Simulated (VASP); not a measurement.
Calculation: PBE GGA, VASP's PBE PAW potentials (set 64) (plane waves; VASP).

VASP input:

### POSCAR
```
GaGe63
1
   11.5673955220     0.0000000000     0.0000000000
    0.0000000000    11.5673955220    -0.0000000000
   -0.0000000000    -0.0000000000    11.5673955220
Ge Ga
63 1
Direct
  0.5000000000   0.0000000000   0.0000000000
  0.6250000000   0.1250000000   0.1250000000
  0.7500000000   0.2500000000   0.0000000000
  0.8750000000   0.3750000000   0.1250000000
  0.7500000000   0.0000000000   0.2500000000
  0.8750000000   0.1250000000   0.3750000000
  0.0000000000   0.0000000000   0.0000000000
  0.1250000000   0.1250000000   0.1250000000
  0.2500000000   0.2500000000   0.0000000000
  0.3750000000   0.3750000000   0.1250000000
  0.5000000000   0.5000000000   0.0000000000
  0.6250000000   0.6250000000   0.1250000000
  0.7500000000   0.7500000000   0.0000000000
  0.8750000000   0.8750000000   0.1250000000
  0.2500000000   0.0000000000   0.2500000000
  0.3750000000   0.1250000000   0.3750000000
  0.5000000000   0.2500000000   0.2500000000
  0.6254120000   0.3791300000   0.3785110000
  0.7500000000   0.5000000000   0.2500000000
  0.8750000000   0.6250000000   0.3750000000
  0.5000000000   0.0000000000   0.5000000000
  0.6250000000   0.1250000000   0.6250000000
  0.7500000000   0.2500000000   0.5000000000
  0.8750000000   0.3750000000   0.6250000000
  0.7500000000   0.0000000000   0.7500000000
  0.8750000000   0.1250000000   0.8750000000
  0.0000000000   0.5000000000   0.0000000000
  0.1250000000   0.6250000000   0.1250000000
  0.2500000000   0.7500000000   0.0000000000
  0.3750000000   0.8750000000   0.1250000000
  0.0000000000   0.2500000000   0.2500000000
  0.1250000000   0.3750000000   0.3750000000
  0.2500000000   0.5000000000   0.2500000000
  0.3759350000   0.6266870000   0.3753570000
  0.5000000000   0.7500000000   0.2500000000
  0.6250000000   0.8750000000   0.3750000000
  0.0000000000   0.0000000000   0.5000000000
  0.1250000000   0.1250000000   0.6250000000
  0.2500000000   0.2500000000   0.5000000000
  0.3760730000   0.3791390000   0.6264630000
  0.6228970000   0.6213810000   0.6265360000
  0.7500000000   0.7500000000   0.5000000000
  0.8750000000   0.8750000000   0.6250000000
  0.2500000000   0.0000000000   0.7500000000
  0.3750000000   0.1250000000   0.8750000000
  0.5000000000   0.2500000000   0.7500000000
  0.6250000000   0.3750000000   0.8750000000
  0.7500000000   0.5000000000   0.7500000000
  0.8750000000   0.6250000000   0.8750000000
  0.0000000000   0.7500000000   0.2500000000
  0.1250000000   0.8750000000   0.3750000000
  0.0000000000   0.5000000000   0.5000000000
  0.1250000000   0.6250000000   0.6250000000
  0.2500000000   0.7500000000   0.5000000000
  0.3750000000   0.8750000000   0.6250000000
  0.0000000000   0.2500000000   0.7500000000
  0.1250000000   0.3750000000   0.8750000000
  0.2500000000   0.5000000000   0.7500000000
  0.3750000000   0.6250000000   0.8750000000
  0.5000000000   0.7500000000   0.7500000000
  0.6250000000   0.8750000000   0.8750000000
  0.0000000000   0.7500000000   0.7500000000
  0.1250000000   0.8750000000   0.8750000000
  0.4995300000   0.4975650000   0.5034080000
```

File KPOINTS:
```
Automatic mesh
0
Gamma
1 1 1
0 0 0
```

**INCAR**
```
# general
SYSTEM  = GaGe63
PREC    = Normal
ENCUT   = 400
LREAL   = Auto
LASPH   = T
ISYM    = 0
NELECT  = 256.0

# electronic loop
EDIFF   = 1E-5
NELM    = 100
NELMIN  = 4
ALGO    = Fast
LMAXMIX = 4

# smearing
ISMEAR  = 0
SIGMA   = 0.05

# functional
GGA     = PE

# ions
IBRION  = 2
NSW     = 60
ISIF    = 2
EDIFFG  = -0.03

# output
LWAVE   = T
LCHARG  = F
```

POTCAR, in this order: Ge Ga (PBE.64 set). Program: vasp_gam.

Output

OSZICAR:
```
...
   6 F= -.27477657E+03 E0= -.27471912E+03  d E =-.260859E-02
       N       E                     dE             d eps       ncg     rms          rms(c)
DAV:   1    -0.274784038630E+03   -0.74760E-02   -0.42972E-01   356   0.115E+00    0.312E-01
RMM:   2    -0.274784176266E+03   -0.13764E-03   -0.22133E-02   322   0.271E-01    0.131E-01
RMM:   3    -0.274784166250E+03    0.10016E-04   -0.35557E-03   328   0.110E-01    0.382E-02
RMM:   4    -0.274784213407E+03   -0.47157E-04   -0.50471E-04   341   0.404E-02    0.203E-02
RMM:   5    -0.274784227192E+03   -0.13785E-04   -0.10606E-04   315   0.188E-02    0.750E-03
RMM:   6    -0.274784229635E+03   -0.24423E-05   -0.22672E-05   214   0.801E-03
   7 F= -.27478423E+03 E0= -.27473150E+03  d E =-.102698E-01
       N       E                     dE             d eps       ncg     rms          rms(c)
DAV:   1    -0.274777671910E+03    0.65553E-02   -0.15099E+00   332   0.230E+00    0.506E-01
RMM:   2    -0.274783444457E+03   -0.57725E-02   -0.89470E-02   322   0.542E-01    0.227E-01
RMM:   3    -0.274783996365E+03   -0.55191E-03   -0.13342E-02   328   0.214E-01    0.879E-02
RMM:   4    -0.274784177780E+03   -0.18141E-03   -0.21809E-03   341   0.826E-02    0.360E-02
RMM:   5    -0.274784218768E+03   -0.40988E-04   -0.39657E-04   339   0.358E-02    0.108E-02
RMM:   6    -0.274784227958E+03   -0.91895E-05   -0.88772E-05   264   0.152E-02
   8 F= -.27478423E+03 E0= -.27474728E+03  d E =-.102681E-01
       N       E                     dE             d eps       ncg     rms          rms(c)
DAV:   1    -0.274785510359E+03   -0.12916E-02   -0.55735E-01   324   0.141E+00    0.307E-01
RMM:   2    -0.274787669377E+03   -0.21590E-02   -0.33252E-02   322   0.330E-01    0.127E-01
RMM:   3    -0.274787967053E+03   -0.29768E-03   -0.48308E-03   330   0.128E-01    0.473E-02
RMM:   4    -0.274788026595E+03   -0.59542E-04   -0.73801E-04   344   0.478E-02    0.213E-02
RMM:   5    -0.274788036407E+03   -0.98121E-05   -0.13650E-04   308   0.210E-02    0.754E-03
RMM:   6    -0.274788039233E+03   -0.28255E-05   -0.29036E-05   219   0.885E-03
   9 F= -.27478804E+03 E0= -.27474109E+03  d E =-.140794E-01
       N       E                     dE             d eps       ncg     rms          rms(c)
DAV:   1    -0.274788179272E+03   -0.14287E-03   -0.63547E-02   340   0.474E-01    0.109E-01
RMM:   2    -0.274788406675E+03   -0.22740E-03   -0.37613E-03   323   0.111E-01    0.471E-02
RMM:   3    -0.274788438842E+03   -0.32167E-04   -0.54919E-04   327   0.437E-02    0.166E-02
RMM:   4    -0.274788449667E+03   -0.10825E-04   -0.85823E-05   287   0.164E-02    0.742E-03
RMM:   5    -0.274788452185E+03   -0.25183E-05   -0.15588E-05   205   0.721E-03
  10 F= -.27478845E+03 E0= -.27474495E+03  d E =-.144923E-01
       N       E                     dE             d eps       ncg     rms          rms(c)
DAV:   1    -0.274790200014E+03   -0.17503E-02   -0.45218E-02   356   0.398E-01    0.982E-02
RMM:   2    -0.274790372018E+03   -0.17200E-03   -0.28906E-03   322   0.966E-02    0.440E-02
RMM:   3    -0.274790394318E+03   -0.22301E-04   -0.42328E-04   327   0.383E-02    0.146E-02
RMM:   4    -0.274790402995E+03   -0.86771E-05   -0.62612E-05   264   0.143E-02
  11 F= -.27479040E+03 E0= -.27475009E+03  d E =-.195081E-02
       N       E                     dE             d eps       ncg     rms          rms(c)
DAV:   1    -0.274790856258E+03   -0.46194E-03   -0.18566E-02   356   0.256E-01    0.589E-02
RMM:   2    -0.274790944832E+03   -0.88574E-04   -0.12243E-03   322   0.627E-02    0.261E-02
RMM:   3    -0.274790960431E+03   -0.15599E-04   -0.18033E-04   323   0.247E-02    0.978E-03
RMM:   4    -0.274790965023E+03   -0.45923E-05   -0.25865E-05   214   0.929E-03
  12 F= -.27479097E+03 E0= -.27475262E+03  d E =-.251284E-02
       N       E                     dE             d eps       ncg     rms          rms(c)
DAV:   1    -0.274793346521E+03   -0.23861E-02   -0.12132E-02   340   0.205E-01    0.439E-02
RMM:   2    -0.274793412112E+03   -0.65591E-04   -0.89578E-04   322   0.535E-02    0.175E-02
RMM:   3    -0.274793419038E+03   -0.69263E-05   -0.12371E-04   318   0.207E-02    0.726E-03
RMM:   4    -0.274793420348E+03   -0.13103E-05   -0.19123E-05   205   0.780E-03
  13 F= -.27479342E+03 E0= -.27475503E+03  d E =-.245533E-02
       N       E                     dE             d eps       ncg     rms          rms(c)
DAV:   1    -0.274798122987E+03   -0.47039E-02   -0.10927E-01   340   0.613E-01    0.129E-01
RMM:   2    -0.274798732030E+03   -0.60904E-03   -0.80746E-03   322   0.161E-01    0.513E-02
RMM:   3    -0.274798797235E+03   -0.65205E-04   -0.11130E-03   327   0.620E-02    0.222E-02
RMM:   4    -0.274798808737E+03   -0.11502E-04   -0.17785E-04   329   0.235E-02    0.958E-03
RMM:   5    -0.274798812482E+03   -0.37455E-05   -0.38952E-05   233   0.105E-02
  14 F= -.27479881E+03 E0= -.27476045E+03  d E =-.784746E-02
       N       E                     dE             d eps       ncg     rms          rms(c)
DAV:   1    -0.274797513820E+03    0.12949E-02   -0.43821E-01   356   0.123E+00    0.249E-01
RMM:   2    -0.274800069587E+03   -0.25558E-02   -0.32311E-02   322   0.321E-01    0.972E-02
RMM:   3    -0.274800352500E+03   -0.28291E-03   -0.43240E-03   328   0.123E-01    0.441E-02
RMM:   4    -0.274800389518E+03   -0.37019E-04   -0.66075E-04   329   0.462E-02    0.184E-02
RMM:   5    -0.274800404730E+03   -0.15212E-04   -0.15196E-04   329   0.204E-02    0.805E-03
RMM:   6    -0.274800406732E+03   -0.20016E-05   -0.23645E-05   214   0.874E-03
  15 F= -.27480041E+03 E0= -.27476268E+03  d E =-.944171E-02
       N       E                     dE             d eps       ncg     rms          rms(c)
DAV:   1    -0.274800858288E+03   -0.45356E-03   -0.68059E-02   348   0.484E-01    0.976E-02
RMM:   2    -0.274801251324E+03   -0.39304E-03   -0.49854E-03   322   0.126E-01    0.376E-02
RMM:   3    -0.274801292586E+03   -0.41262E-04   -0.65473E-04   328   0.479E-02    0.169E-02
RMM:   4    -0.274801296749E+03   -0.41626E-05   -0.97894E-05   318   0.179E-02
  16 F= -.27480130E+03 E0= -.27476322E+03  d E =-.103317E-01
       N       E                     dE             d eps       ncg     rms          rms(c)
DAV:   1    -0.274803150435E+03   -0.18578E-02   -0.37093E-02   348   0.355E-01    0.726E-02
RMM:   2    -0.274803332240E+03   -0.18181E-03   -0.24627E-03   322   0.888E-02    0.304E-02
RMM:   3    -0.274803346792E+03   -0.14553E-04   -0.31875E-04   327   0.337E-02    0.122E-02
RMM:   4    -0.274803349891E+03   -0.30988E-05   -0.48682E-05   248   0.126E-02
  17 F= -.27480335E+03 E0= -.27476551E+03  d E =-.205314E-02
       N       E                     dE             d eps       ncg     rms          rms(c)
DAV:   1    -0.274804092421E+03   -0.74563E-03   -0.96771E-02   356   0.574E-01    0.114E-01
RMM:   2    -0.274804599173E+03   -0.50675E-03   -0.65679E-03   322   0.145E-01    0.475E-02
RMM:   3    -0.274804650864E+03   -0.51691E-04   -0.87449E-04   327   0.555E-02    0.205E-02
RMM:   4    -0.274804661279E+03   -0.10415E-04   -0.14252E-04   338   0.209E-02    0.879E-03
RMM:   5    -0.274804663899E+03   -0.26200E-05   -0.24401E-05   217   0.892E-03
  18 F= -.27480466E+03 E0= -.27476747E+03  d E =-.336715E-02
       N       E                     dE             d eps       ncg     rms          rms(c)
DAV:   1    -0.274805302850E+03   -0.64157E-03   -0.18263E-02   348   0.251E-01    0.488E-02
RMM:   2    -0.274805402328E+03   -0.99478E-04   -0.12920E-03   322   0.641E-02    0.188E-02
RMM:   3    -0.274805414520E+03   -0.12192E-04   -0.17858E-04   327   0.248E-02    0.890E-03
RMM:   4    -0.274805415733E+03   -0.12128E-05   -0.28129E-05   217   0.946E-03
  19 F= -.27480542E+03 E0= -.27476774E+03  d E =-.751834E-03
```

### OUTCAR
```
------------------------ aborting loop because EDIFF is reached ----------------------------------------
  FORCE on cell =-STRESS in cart. coord.  units (eV):
  Direction    XX          YY          ZZ          XY          YZ          ZX
  --------------------------------------------------------------------------------------
  Total       27.8995007     27.7103793     27.9023184     -7.5349304      7.5548725     -8.0908458
  in kB       28.8802040     28.6844347     28.8831208     -7.7997929      7.8204360     -8.3752494
  external PRESSURE =      28.8159198 kB  Pullay stress =       0.0000000 kB
  volume of cell :     1547.77
      direct lattice vectors                 reciprocal lattice vectors
    11.567395522  0.000000000  0.000000000     0.086449884  0.000000000  0.000000000
     0.000000000 11.567395522  0.000000000     0.000000000  0.086449884  0.000000000
     0.000000000  0.000000000 11.567395522     0.000000000  0.000000000  0.086449884
 POSITION                                       TOTAL-FORCE (eV/Angst)
 -----------------------------------------------------------------------------------
      5.79567     11.55712     11.56050         0.003663      0.003805     -0.005294
      7.22180      1.44831      1.45383        -0.004717      0.002960      0.002317
      8.68007      2.88270     11.55472        -0.003738      0.003900      0.000065
     10.11514      4.34298      1.45376        -0.000437      0.004726     -0.005468
      8.68054     11.54865      2.88959         0.002807      0.006861     -0.004260
     10.11746      1.44991      4.34589        -0.005420      0.000302      0.007613
      0.00965     11.55892     11.55881        -0.002704      0.001810      0.005409
      1.43620      1.45708      1.45599        -0.002511     -0.006406     -0.004379
      2.90504      2.88746      0.00116         0.002719     -0.002155      0.002581
      4.33869      4.35217      1.46237         0.007482      0.000980      0.002470
      5.79370      5.77637     11.55738        -0.003047      0.000102      0.003278
      7.21825      7.23350      1.46118        -0.005366     -0.009876     -0.001208
      8.68150      8.66479     11.56673         0.004149      0.008164      0.003958
     10.11334     10.13247      1.45536         0.004436     -0.001282      0.000111
      2.90462      0.00378      2.89076         0.000484      0.007242     -0.002572
      4.33878      1.46571      4.35536         0.002718      0.000140     -0.005167
      5.81063      2.88549      2.88664        -0.005808      0.006421      0.006270
      7.21047      4.36315      4.36199        -0.016247      0.000403      0.003141
      8.68320      5.75957      2.88416        -0.004299      0.008819      0.004962
     10.10545      7.23141      4.35100         0.003248     -0.004995      0.005385
      5.79229     11.55657      5.77672        -0.000456      0.004725      0.002477
      7.21395      1.46676      7.22915         0.001488     -0.004417      0.000569
      8.68521      2.88520      5.75934        -0.004903      0.002643      0.004634
     10.10792      4.35091      7.23220         0.002676     -0.001791     -0.001472
      8.67641      0.00191      8.66346         0.002155      0.004474     -0.002804
     10.11155      1.45417     10.13225         0.002365     -0.001861      0.001431
      0.00893      5.76528     11.56266        -0.001224      0.007685     -0.005170
      1.43193      7.24175      1.45213         0.006759     -0.011334      0.001473
      2.90016      8.66530     11.55364        -0.002712      0.004040      0.001052
      4.32264     10.13688      1.45262         0.005737     -0.008421     -0.005889
      0.01600      2.88657      2.88947         0.000981      0.000076     -0.003173
      1.44456      4.35130      4.35176         0.009166     -0.002810     -0.001666
      2.90352      5.78469      2.88812         0.008897     -0.006373      0.006625
      4.33241      7.23884      4.35806        -0.002236     -0.005572     -0.008167
      5.78244      8.66672      2.88528         0.004244     -0.004621      0.006161
      7.21562     10.12291      4.35156         0.009675     -0.009074      0.002373
      0.00843     11.55565      5.77055         0.004277      0.003892      0.004563
      1.43293      1.44808      7.24274         0.007293      0.004187     -0.000306
      2.90310      2.88884      5.78873        -0.003589     -0.000538     -0.007549
      4.33083      4.36251      7.23744        -0.011894     -0.003188      0.006225
      7.21292      7.23415      7.24260         0.003087      0.010050     -0.005304
      8.67979      8.66331      5.78651        -0.004499     -0.000432      0.001687
     10.11591     10.13611      7.24432        -0.008016     -0.012965     -0.011845
      2.90318     11.54838      8.66577        -0.003788      0.007142      0.001419
      4.32532      1.45085     10.13453         0.007656     -0.003460     -0.005919
      5.78005      2.89071      8.66491         0.013688     -0.005791      0.001844
      7.21775      4.34887     10.12571         0.004528     -0.001270     -0.000367
      8.68462      5.78212      8.67071        -0.003355     -0.002845     -0.006580
     10.12091      7.24311     10.13795         0.000640     -0.016390     -0.006730
      0.00104      8.66420      2.88916        -0.005185     -0.000965     -0.001527
      1.43298     10.13785      4.34139         0.001756     -0.009249      0.002520
      0.01101      5.77597      5.77609        -0.000471      0.004564      0.004105
      1.44467      7.23606      7.23464        -0.004510      0.001785     -0.007716
      2.89878      8.67015      5.76005        -0.003105     -0.001255      0.012430
      4.33516     10.12205      7.23392         0.001603      0.000786      0.002748
      0.00144      2.88477      8.66657        -0.003601      0.000349     -0.003617
      1.43306      4.34138     10.13778        -0.002398     -0.002790     -0.007934
      2.89676      5.76189      8.67070        -0.005326      0.006486      0.004072
      4.33108      7.23409     10.12539         0.005815      0.009148      0.006030
      5.80679      8.66713      8.67196        -0.006884      0.001479     -0.000526
      7.22514     10.13736     10.13670         0.001387     -0.008746     -0.002341
      0.01623      8.66577      8.66619        -0.003731      0.005731      0.001920
      1.43537     10.13190     10.13220         0.005177      0.001256      0.000556
      5.79428      5.77605      5.77687        -0.006583      0.013741      0.000474
 -----------------------------------------------------------------------------------
    total drift:                                0.121175     -0.121038     -0.084694
  FREE ENERGIE OF THE ION-ELECTRON SYSTEM (eV)
  ---------------------------------------------------
  free  energy   TOTEN  =      -274.8054157329 eV

  energy  without entropy=     -274.7300543291  energy(sigma->0) =     -274.76773503

 reached required accuracy - stopping structural energy minimisation
```
(Selected blocks of OUTCAR.)

CONTCAR:
```
GaGe63
   1.00000000000000
    11.5673955220000000    0.0000000000000000    0.0000000000000000
     0.0000000000000000   11.5673955220000000    0.0000000000000000
     0.0000000000000000    0.0000000000000000   11.5673955220000000
  Ge              Ga
    63     1
Direct
     0.5010351470330509    0.9991115768496939    0.9994041888480717
     0.6243241592473915    0.1252066471607046    0.1256836117936270
     0.7503908636203168    0.2492090883500437    0.9989042097752886
     0.8744526501864923    0.3754502881936084    0.1256774630175649
     0.7504316487004650    0.9983796826726006    0.2498051231334513
     0.8746531552754301    0.1253447858911835    0.3757017664297319
     0.0008346456026711    0.9992671743893303    0.9992578829559994
     0.1241594018650072    0.1259642509574577    0.1258703745463564
     0.2511402372884654    0.2496208635234842    0.0001005508443352
     0.3750795141183996    0.3762444868113875    0.1264217907430752
     0.5008647073313560    0.4993663150622351    0.9991340260372034
     0.6240171910019157    0.6253348163798789    0.1263191214858349
     0.7505146220228859    0.7490698159137857    0.9999427181690675
     0.8742971745368134    0.8759511817622677    0.1258154883946090
     0.2511039885622690    0.0003266135224292    0.2499060336579412
     0.3750871287960400    0.1267103218172120    0.3765204359022845
     0.5023285734327001    0.2494503494785256    0.2495492795533343
     0.6233443120877807    0.3771941118420616    0.3770938999514919
     0.7506612068572817    0.4979137372442485    0.2493355132815362
     0.8736149276320757    0.6251543224808328    0.3761437740205644
     0.5007429602564795    0.9990639812775933    0.4993970817325444
     0.6236450657844723    0.1268015913254966    0.6249590650610478
     0.7508350012032100    0.2494252877727968    0.4978945645930675
     0.8738288503605550    0.3761355114607943    0.6252227432452861
     0.7500750557313547    0.0001647390901257    0.7489547579871038
     0.8741422072521162    0.1257130563544227    0.8759317910575054
     0.0007718953973652    0.4984076783474857    0.9995905197422851
     0.1237900292503474    0.6260484952658374    0.1255362921254345
     0.2507181493646825    0.7491137706292006    0.9988108180743421
     0.3736919454714521    0.8763322022406398    0.1255785381904655
     0.0013833200542114    0.2495434403559764    0.2497939939279050
     0.1248821767176086    0.3761695514172163    0.3762090801756144
     0.2510086833517544    0.5000854962202766    0.2496775856620504
     0.3745366511671418    0.6257970386941910    0.3767535987040365
     0.4998916280041800    0.7492370415714444    0.2494321400268807
     0.6237893001521030    0.8751240734611812    0.3761915115739114
     0.0007287218917693    0.9989843081253073    0.4988635271999977
     0.1238768923171981    0.1251865044208083    0.6261344589160047
     0.2509729431147857    0.2497395969467002    0.5004351891980250
     0.3743998894021051    0.3771385375940696    0.6256760434300290
     0.6235558730352511    0.6253914894708689    0.6261219380151422
     0.7503668869730282    0.7489424987238271    0.5002429110811696
     0.8745195436762456    0.8762651839232399    0.6262708445341389
     0.2509796800815795    0.9983564691090421    0.7491551721916307
     0.3739232324014199    0.1254259853024310    0.8761285177279805
     0.4996850369779407    0.2499014490226216    0.7490804371732551
     0.6239739366046196    0.3759589311828456    0.8753666018284314
     0.7507848197472911    0.4998634049915681    0.7495817883491919
     0.8749517503236487    0.6261656645930754    0.8764244866056285
     0.0000899957625588    0.7490188809465788    0.2497677313726852
     0.1238811875512962    0.8764163712819226    0.3753129993196577
     0.0009521242611894    0.4993322200275786    0.4993420250578552
     0.1248913198098235    0.6255563875659452    0.6254335989578542
     0.2505988675501237    0.7495334026925858    0.4979556094243259
     0.3747738826598430    0.8750496433153407    0.6253711321286006
     0.0001245508886274    0.2493882176146815    0.7492243400584850
     0.1238877071708387    0.3753119974736144    0.8764097712159200
     0.2504249374082908    0.4981145916569321    0.7495811212865867
     0.3744212021121750    0.6253858515973907    0.8753385078428191
     0.5019959380142628    0.7492723492792946    0.7496902837962877
     0.6246123358522158    0.8763735418607130    0.8763164109117715
     0.0014030909121762    0.7491547296205409    0.7491909392700709
     0.1240875043538153    0.8759012125045664    0.8759278877934500
     0.5009149744280341    0.4993391933682639    0.4994093908921614
```

The cell is charged, with a uniform compensating background. The supercell is sampled at Γ alone, which is coarse: total energies, pressure and levels can be off, energies of defects by several tenths of an eV.

The cell is a supercell with a defect, built from Ge (diamond): Ga_Ge, charge -1. The run is not spin-polarised, so no state with unpaired spins was tried. The gap is closed in this run: several levels around the Fermi level are partly filled. It is therefore not the clean closed-shell acceptor, with a full valence band and an empty conduction band, that charge -1 stands for in real germanium, and the energy, stress and relaxed positions depend on this partial filling.
